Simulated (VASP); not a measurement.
VASP runs on MgS (rock salt) share one base input (PBE GGA, plane waves, VASP's PBE PAW potentials (set 64)) and change the settings named in each case.

### INCAR
```
ALGO = Normal
EDIFF = 1E-6
ENCUT = 400
GGA = PE
ISIF = 2
ISMEAR = 0
LASPH = .TRUE.
LCHARG = .FALSE.
LREAL = .FALSE.
LWAVE = .FALSE.
NELM = 100
PREC = Accurate
SIGMA = 0.05
SYSTEM = MgS
```

**POSCAR**
```
MgS
1
    0.0000000000     2.6568070000     2.5703360000
    2.5496310000     0.0000000000     2.5703360000
    2.5496310000     2.6568070000     0.0000000000
Mg S
1 1
Direct
  0.0000000000   0.0000000000   0.0000000000
  0.4942240000   0.5057760000   0.5057760000
```

**KPOINTS**
```
Automatic mesh
0
Gamma
8 8 8
0 0 0
```

POTCAR, in this order: Mg S (PBE.64 set). Program: vasp_std.

```tsv
change	E(σ→0) (eV/atom)	pressure (GPa)	gap on the mesh (eV)
base run	-4.2426	2.06	2.63
GGA = PS	-4.5308	0.01	2.56
GGA = 91	-4.2741	2.06	2.65
AGGAC = 0.0, GGA = BO, LUSE_VDW = .TRUE., PARAM1 = 0.1833333333, PARAM2 = 0.22	-2.8426	?	?
IVDW = 11	-4.4746	0.54	2.63
GGA removed, LMIXTAU = .TRUE., METAGGA = SCAN	-8.9673	?	?
IVDW = 12	-4.6022	-1.31	2.63
```

Task: Some entries are withheld; supply them.

Result: 
- AGGAC = 0.0, GGA = BO, LUSE_VDW = .TRUE., PARAM1 = 0.1833333333, PARAM2 = 0.22, pressure (GPa): 1.38
- AGGAC = 0.0, GGA = BO, LUSE_VDW = .TRUE., PARAM1 = 0.1833333333, PARAM2 = 0.22, gap on the mesh (eV): 2.69
- GGA removed, LMIXTAU = .TRUE., METAGGA = SCAN, pressure (GPa): 0.32
- GGA removed, LMIXTAU = .TRUE., METAGGA = SCAN, gap on the mesh (eV): 3.27

Energies of different potentials or functionals have different zeros.

Left out are runs that ran out of time, are held back, or changed the cell or the kind of run, fixed moments of cells without a moment, rows past the twelfth, gaps on odd meshes, pressures of charged cells and columns that move by less than the noise.

The compound is MgS in the rock salt structure. The cell was not relaxed at this level, it is distorted from the ideal structure.
